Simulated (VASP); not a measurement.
Level: PBE GGA, VASP's PBE PAW potentials (set 64) (plane waves; VASP).

A VASP calculation is set up with these files.

INCAR:
```
SYSTEM = MoSi2
PREC = Accurate; ENCUT = 300; LREAL = .FALSE.
LASPH = .TRUE.
EDIFF = 1E-6; NELM = 100; ALGO = Normal
LMAXMIX = 4
ISMEAR = 0; SIGMA = 0.1
GGA = PE
ISIF = 2
LWAVE = .FALSE.; LCHARG = .FALSE.
```

File POSCAR:
```
MoSi2
7.850
 -0.2044585987   0.2044585987   0.5000000000
  0.2044585987  -0.2044585987   0.5000000000
  0.2044585987   0.2044585987  -0.5000000000
Si Mo
2 1
direct
  0.6516230000   0.6631540000  -0.0087410000
  0.3421930000   0.3151010000  -0.0234700000
  0.0061840000   0.0217440000   0.0322110000
```

**KPOINTS**
```
Automatic mesh
0
gamma
  7 7 9
```

POTCAR, in this order: Si Mo_sv (PBE.64 set). Program: vasp_std.

### Question
What will the output report for the number of irreducible k-points (NKPTS), largest plane-wave count, number of space-group operations, FFT grid (NGX, NGY, NGZ)?

### Answer

```
Property                                       Value
--------------------------------------  ------------
number of irreducible k-points (NKPTS)           221
largest plane-wave count                         491
number of space-group operations                   1
FFT grid (NGX, NGY, NGZ)                28 × 28 × 28
```

The structure is a typed MoSi2 crystal. The cell was not relaxed at this level, atoms are displaced from their ideal sites. The k-mesh is coarse (spacing up to 0.31 per Å, 2π included). The displacements leave only the identity as a space-group operation, so the mesh is reduced only by pairing k with −k (time reversal).
